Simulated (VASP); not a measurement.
# YSi (relaxed from the CsCl structure, space group Pm-3m): computed properties

Level of theory: PBEsol GGA, VASP's PBE PAW potentials (set 64) (plane waves; VASP).

```yaml
space_group: Pm-3m (221)
cell: a = b = c = 3.4974 Å, α = β = γ = 90.00°
volume_per_atom: 21.39 Å³/atom
band gap (over mesh and band path): none (metal, semimetal or under 0.01 eV)
band_gap_with_spin_orbit_coupling: none (metallic)
density: 4.54 g/cm³
optical Γ-point spectrum: 213 (×3) cm⁻¹
C11: -35.0 GPa
C12: 138 GPa
C44: -53.1 GPa
```

```
CELL_PARAMETERS angstrom
      3.49743     0.00000     0.00000
      0.00000     3.49743     0.00000
      0.00000     0.00000     3.49743
ATOMIC_POSITIONS crystal
  Y  0.00000 0.00000 0.00000
  Si 0.50000 0.50000 0.50000
```

Finite-difference elastic constants of metals are sensitive to mesh and smearing; shear constants can be off by tens of GPa. Here C11 is negative and far below C12, so the cubic structure is elastically unstable: it is held by symmetry and isn't an energy minimum.

The structure was generated: YSi was put into the CsCl type (Pm-3m), which need not be its known phase. It was relaxed first. Symmetry was kept, so distortions that lower it aren't found. The electron count is odd and the run is not spin-polarised, which forces a metal.
